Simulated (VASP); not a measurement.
# NaCa (Pm-3m) in VASP: single point with r2SCAN

Aim: the single point of NaCa with r2SCAN.

Program: VASP 6.6.1. These are calculated values, not measurements. Logs are shortened: lines on timing, memory, paths and dates and some standing lists are left out, and cuts for length are marked.

**1. The cell of the first run**

It takes space group Pm-3m (No. 221, cubic). The conventional cell has a = 4.290 Å, b = 4.290 Å, c = 4.290 Å, α = 90.00°, β = 90.00°, γ = 90.00°. Within 4.9 Å of Ca (site symmetry m-3m) lie 8 Na at 3.72 Å and 6 Ca at 4.29 Å. Within 4.9 Å of Na (site symmetry m-3m) lie 8 Ca at 3.72 Å and 6 Na at 4.29 Å.

**2. Single point, r2SCAN**

POSCAR reads:

```
NaCa
1.0
    4.2901630635      0.0000000000      0.0000000000
    0.0000000000      4.2901630635      0.0000000000
    0.0000000000      0.0000000000      4.2901630635
Ca Na
1 1
Direct
    0.0000000000      0.0000000000      0.0000000000
    0.5000000000      0.5000000000      0.5000000000
```

INCAR.step1 reads:

```
PREC = Accurate ; ENCUT = 520
ISMEAR = -1 ; SIGMA = 0.05
LREAL = False ; LASPH = True
NELM = 60 ; NBANDS = 16
GGA = PE ; ALGO = Normal
EDIFF = 1E-4 ; LWAVE = True
LCHARG = False
```

INCAR.step2 reads:

```
PREC = Accurate ; ENCUT = 520
EDIFF = 1E-7 ; ISMEAR = -1
SIGMA = 0.05 ; LREAL = False
LASPH = True ; NELM = 60
ALGO = Normal ; ISIF = 2
LWAVE = False ; LCHARG = True
METAGGA = R2SCAN ; LMIXTAU = True
LELF = True ; LVHAR = True
NBANDS = 16 ; ISTART = 1
```

KPOINTS reads:

```
regular mesh
0
Gamma
  10 10 10
```

Potentials or basis: VASP PAW PBE potentials, release 64 (Ca_sv, Na_pv).

Command:

```bash
$ cat potpaw_PBE.64/Ca_sv/POTCAR potpaw_PBE.64/Na_pv/POTCAR > POTCAR
$ cp INCAR.step1 INCAR
$ mpirun -np 1 vasp_std > vasp.out
$ cp INCAR.step2 INCAR
$ mpirun -np 1 vasp_std > vasp.out
```

OUTCAR:

```text
PREC = Accurate
   ENCUT = 520
   EDIFF = 1E-7
   ISMEAR = -1
   LREAL = False
   LASPH = True
   NELM = 60
   ISIF = 2
   METAGGA = R2SCAN
   ISTART = 1

 ion  position               nearest neighbor table
   1  0.000  0.000  0.000-
   2  0.500  0.500  0.500-

  LATTYP: Found a simple cubic cell.
 ALAT       =     4.2901630635

  Lattice vectors:

 A1 = (   4.2901630635,   0.0000000000,   0.0000000000)
 A2 = (   0.0000000000,   4.2901630635,   0.0000000000)
 A3 = (   0.0000000000,   0.0000000000,   4.2901630635)

Analysis of symmetry for initial positions (statically):
=====================================================================
 Subroutine PRICEL returns:
 Original cell was already a primitive cell.

 Routine SETGRP: Setting up the symmetry group for a
 simple cubic supercell.

 Subroutine GETGRP returns: Found 48 space group operations
 (whereof 48 operations were pure point group operations)
 out of a pool of 48 trial point group operations.

The static configuration has the point symmetry O_h .

Analysis of symmetry for dynamics (positions and initial velocities):
=====================================================================
 Subroutine PRICEL returns:
 Original cell was already a primitive cell.

 Routine SETGRP: Setting up the symmetry group for a
 simple cubic supercell.

 Subroutine GETGRP returns: Found 48 space group operations
 (whereof 48 operations were pure point group operations)
 out of a pool of 48 trial point group operations.

The dynamic configuration has the point symmetry O_h .

 Subroutine INISYM returns: Found 48 space group operations
 (whereof 48 operations are pure point group operations),
 and found     1 'primitive' translations

----------------------------------------------------------------------------------------

                                     Primitive cell

  volume of cell :      78.9626

  direct lattice vectors                    reciprocal lattice vectors
     4.290163063  0.000000000  0.000000000     0.233091373  0.000000000  0.000000000
     0.000000000  4.290163063  0.000000000     0.000000000  0.233091373  0.000000000
     0.000000000  0.000000000  4.290163063     0.000000000  0.000000000  0.233091373

  length of vectors
     4.290163063  4.290163063  4.290163063     0.233091373  0.233091373  0.233091373

  position of ions in fractional coordinates (direct lattice)
     0.000000000  0.000000000  0.000000000
     0.500000000  0.500000000  0.500000000

  ion indices of the primitive-cell ions
   primitive index   ion index
                 1           1
                 2           2

----------------------------------------------------------------------------------------

 KPOINTS: regular mesh

Automatic generation of k-mesh.
 Grid dimensions read from file:
 generate k-points for:   10   10   10

 Generating k-lattice:

  Cartesian coordinates                     Fractional coordinates (reciprocal lattice)
     0.023309137  0.000000000  0.000000000     0.100000000  0.000000000  0.000000000
     0.000000000  0.023309137  0.000000000     0.000000000  0.100000000  0.000000000
     0.000000000  0.000000000  0.023309137     0.000000000  0.000000000  0.100000000

  Length of vectors
     0.023309137  0.023309137  0.023309137

  Shift w.r.t. Gamma in fractional coordinates (k-lattice)
     0.000000000  0.000000000  0.000000000

 Subroutine IBZKPT returns following result:
 ===========================================

 Found     56 irreducible k-points:

 Following reciprocal coordinates:
            Coordinates               Weight
  0.000000  0.000000  0.000000      1.000000
  0.100000  0.000000  0.000000      6.000000
  0.200000  0.000000  0.000000      6.000000
  0.300000  0.000000  0.000000      6.000000
  0.400000  0.000000  0.000000      6.000000
  0.500000  0.000000  0.000000      3.000000
[... 16 lines left out ...]
  0.200000  0.100000  0.100000     24.000000
  0.300000  0.100000  0.100000     24.000000
 [... further k-points ...]
   k-points           NKPTS =     56   k-points in BZ     NKDIM =     56   number of bands    NBANDS=     16
   number of dos      NEDOS =    301   number of ions     NIONS =      2
   total plane-waves  NPLWV =  32768
   dimension x,y,z NGX =    32 NGY =   32 NGZ =   32
   dimension x,y,z NGXF=    64 NGYF=   64 NGZF=   64
   ions per type =               1   1
   NGX,Y,Z   is equivalent  to a cutoff of  12.40, 12.40, 12.40 a.u.
   NGXF,Y,Z  is equivalent  to a cutoff of  24.80, 24.80, 24.80 a.u.
 SYSTEM =  unknown system
   PREC   = accura    normal or accurate (medium, high low for compatibility)
   ISTART =      1    job   : 0-new  1-cont  2-samecut
   ICHARG =      0    charge: 1-file 2-atom 10-const
   ISPIN  =      1    spin polarized calculation?
   LNONCOLLINEAR =      F non collinear calculations
   LSORBIT =      F    spin-orbit coupling
   LASPH  =      T    aspherical Exc in radial PAW
   ENCUT  =  520.0 eV  38.22 Ry    6.18 a.u.   7.98  7.98  7.98*2*pi/ulx,y,z
   NELM   =     60;   NELMIN=  2; NELMDL=  0     # of ELM steps
   EDIFF  = 0.1E-06   stopping-criterion for ELM
   LREAL  =      F    real-space projection
   EDIFFG = 0.1E-05   stopping-criterion for IOM
   NSW    =      0    number of steps for IOM
   IBRION =     -1    ionic relax: 0-MD 1-quasi-New 2-CG
   NFREE  =      0    steps in history (QN), initial steepest desc. (CG)
   ISIF   =      2    stress and relaxation
   ISYM   =      2    0-nonsym 1-usesym 2-fastsym
   POTIM  = 0.5000    time-step for ionic-motion
   TEBEG  =    0.0;   TEEND  =   0.0 temperature during run
   PSTRESS=    0.0 pullay stress
   NELECT =      17.0000    total number of electrons
   NUPDOWN=      -1.0000    fix difference up-down
   EMIN   =  10.00;   EMAX   =-10.00  energy-range for DOS
   EFERMI =   0.00;   METHOD = LEGACY
   ISMEAR =    -1;   SIGMA  =   0.05  broadening in eV -4-tet -1-fermi 0-gaus
   EFERMI_NEDOS =   21; number of points for ismear=-14 and -15
   IALGO  =     38    algorithm
   IMIX   =      4    mixing-type and parameters
     AMIX     =   0.40;   BMIX     =  1.00
     AMIX_MAG =   1.60;   BMIX_MAG =  1.00
  volume/ion in A,a.u.               =      39.48       266.43
  Fermi-wavevector in a.u.,A,eV,Ry     =   0.981184  1.854170 13.098642  0.962723
  Thomas-Fermi vector in A             =   2.112172
   LORBIT       =      0    0 simple, 1 ext, 2 COOP (PROOUT), +10 PAW based schemes
   METAGGA = R2SCAN    functional components
   LHFCALC =     F    Hartree Fock is set to
   AEXX    =    0.0000 exact exchange contribution
   IVDW    =     0    specifies the selected vdW correction
   LEPSILON=     F    determine dielectric tensor
   LRPA    =     F    only Hartree local field effects (RPA)
 non-spin polarized calculation
  energy-cutoff  :      520.00
  volume of cell :       78.96
 maximum number of plane-waves:      2176
 NGX is ok and might be reduce to    32
   NGX = 15   NGY = 15   NGZ = 15

 number of electron      16.9999972 magnetization

 Free energy of the ion-electron system (eV)
  ---------------------------------------------------
  ext. energy  EPLUGINS =         0.00000000
  ---------------------------------------------------
  free energy    TOTEN  =       -10.44019683 eV

  energy without entropy =      -10.42825050  energy(sigma->0) =      -10.43422367

 E-fermi :   1.3159     XC(G=0):  -7.6754

 val. band max:        1.2546229627   @ k =   0.3000   0.1000   0.0000
 cond. band min:       1.3164154207   @ k =   0.4000   0.4000   0.0000
 fundamental gap:      0.0617924581
 Fermi energy:         1.3158805028

 k-point     1 :       0.0000    0.0000    0.0000
  band No.  band energies     occupation
      1     -43.1128      2.00000
      2     -24.1240      2.00000
      3     -24.1240      2.00000
      4     -24.1240      2.00000
      5     -23.1827      2.00000
      6     -23.1827      2.00000
[... 8 lines left out ...]
     15       5.9530      0.00000
     16       5.9530      0.00000

 k-point     2 :       0.1000    0.0000    0.0000
  band No.  band energies     occupation
      1     -43.1127      2.00000
      2     -24.1244      2.00000
      3     -24.1239      2.00000
      4     -24.1239      2.00000
      5     -23.1855      2.00000
      6     -23.1826      2.00000
[... 8 lines left out ...]
     15       6.1593      0.00000
     16       6.1593      0.00000

 k-point     3 :       0.2000    0.0000    0.0000
  band No.  band energies     occupation
      1     -43.1123      2.00000
      2     -24.1255      2.00000
      3     -24.1236      2.00000
      4     -24.1236      2.00000
      5     -23.1928      2.00000
      6     -23.1822      2.00000
[... 8 lines left out ...]
     15       6.6275      0.00000
     16       6.6275      0.00000

 k-point     4 :       0.3000    0.0000    0.0000
  band No.  band energies     occupation
      1     -43.1119      2.00000
      2     -24.1269      2.00000
      3     -24.1233      2.00000
      4     -24.1233      2.00000
      5     -23.2019      2.00000
      6     -23.1817      2.00000
[... 8 lines left out ...]
     15       7.1887      0.00000
     16       7.1887      0.00000
[... 324 lines left out ...]
 k-point    22 :       0.1000    0.1000    0.1000
  band No.  band energies     occupation
      1     -43.1124      2.00000
      2     -24.1244      2.00000
      3     -24.1244      2.00000
      4     -24.1240      2.00000
      5     -23.1857      2.00000
      6     -23.1849      2.00000
[... 8 lines left out ...]
     15       5.9296      0.00000
     16       5.9704      0.00000

 k-point    23 :       0.2000    0.1000    0.1000
  band No.  band energies     occupation
      1     -43.1121      2.00000
      2     -24.1255      2.00000
      3     -24.1241      2.00000
      4     -24.1239      2.00000
      5     -23.1924      2.00000
      6     -23.1848      2.00000
[... 8 lines left out ...]
     15       6.3320      0.00000
     16       6.3365      0.00000

 k-point    24 :       0.3000    0.1000    0.1000
  band No.  band energies     occupation
      1     -43.1117      2.00000
      2     -24.1269      2.00000
      3     -24.1238      2.00000
      4     -24.1237      2.00000
      5     -23.2012      2.00000
      6     -23.1842      2.00000
[... 8 lines left out ...]
     15       6.7779      0.00000
     16       6.7867      0.00000

 [... further k-points ...]

------------------------ aborting loop because EDIFF is reached ----------------------------------------

  FORCE on cell =-STRESS in cart. coord.  units (eV):
  Direction    XX          YY          ZZ          XY          YZ          ZX
  --------------------------------------------------------------------------------------
  -------------------------------------------------------------------------------------
  Total        0.0255639      0.0255639      0.0255639     -0.0000000     -0.0000000      0.0000000
  in kB        0.5187006      0.5187006      0.5187006     -0.0000000     -0.0000000      0.0000000
  external PRESSURE =       0.5187006 kB  Pullay stress =       0.0000000 kB

 VOLUME and BASIS-vectors are now :
 -----------------------------------------------------------------------------
  energy-cutoff  :      520.00
  volume of cell :       78.96
      direct lattice vectors                 reciprocal lattice vectors
     4.290163063  0.000000000  0.000000000     0.233091373  0.000000000  0.000000000
     0.000000000  4.290163063  0.000000000     0.000000000  0.233091373  0.000000000
     0.000000000  0.000000000  4.290163063     0.000000000  0.000000000  0.233091373

 POSITION                                       TOTAL-FORCE (eV/Angst)
 -----------------------------------------------------------------------------------
      0.00000      0.00000      0.00000         0.000000      0.000000      0.000000
      2.14508      2.14508      2.14508         0.000000      0.000000      0.000000
 -----------------------------------------------------------------------------------
    total drift:                                0.000000      0.000000     -0.000000

  FREE ENERGIE OF THE ION-ELECTRON SYSTEM (eV)
  ---------------------------------------------------
  free  energy   TOTEN  =       -10.4401968316 eV

  energy  without entropy=      -10.4282505040  energy(sigma->0) =      -10.43422367
```

Wall time 2.2 min (1 thread of AMD EPYC 9R45 (Zen 5), shared host); peak memory 0.2 GiB.

Results:

```yaml
Free_energy: -10.4402 eV
Pressure: 0.1 GPa
```

Caveat: the PAW data sets were made with another functional, which shifts forces and pressure a little.
